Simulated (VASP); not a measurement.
Method: PBEsol GGA, VASP's PBE PAW potentials (set 64) (plane waves; VASP). Each cell was relaxed at this level.

Without a dispersion term in the relaxation, distances and binding between the weakly bound layers, chains or molecules are unreliable, and so is what depends on them.

Q: Which of these has an unstable (imaginary) mode at Γ?
(A) WO3, P4/nmm (129)
(B) Te2W, P6_3/mmc (194)
(C) HfIr, P4/mmm (123)
(D) BeBr2, Ibam (72)

A: A, WO3, P4/nmm (129). Its optical Γ-point modes are 149i (×2), 47i, 130, 245 (×2), 245 (×2), 247, 306 (×2), 317, 361 (×2), 446, 492, 599 (×2), 770, 776, 1034 cm⁻¹.
